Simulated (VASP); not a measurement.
Input:

```xyz
3
Lattice="0.0000 3.6674 3.6674 3.6674 0.0000 3.6674 3.6674 3.6674 0.0000" Properties=species:S:1:pos:R:3 pbc="T T T"
K      1.8337     1.6337     1.8337
K      5.5011     5.5011     5.5011
S      0.0000     0.0000     0.0000
```

Calculation: PBEsol GGA, VASP's PBE PAW potentials (set 64) (plane waves; VASP 6.6.1). Settings: 480 eV cut-off, 6×6×6 Γ-centred mesh, Gaussian smearing of 0.050 eV, potentials K_sv S.

### Question
Which forces act on the atoms, in eV/Å?

### Answer

```
atom     Fx      Fy     Fz
----  -----  ------  -----
K1    0.000   0.353  0.000
K2    0.000  -0.121  0.000
S3    0.000  -0.232  0.000
```

### Question
Give the stress tensor in GPa (positive for a compressed cell).

### Answer

```
0.20  0.00  0.50
0.00  0.20  0.00
0.50  0.00  0.20
```
The pressure is its mean diagonal, 0.20 GPa.

The compound is K2S in the antifluorite structure. This cell was strained or had an atom moved on purpose.
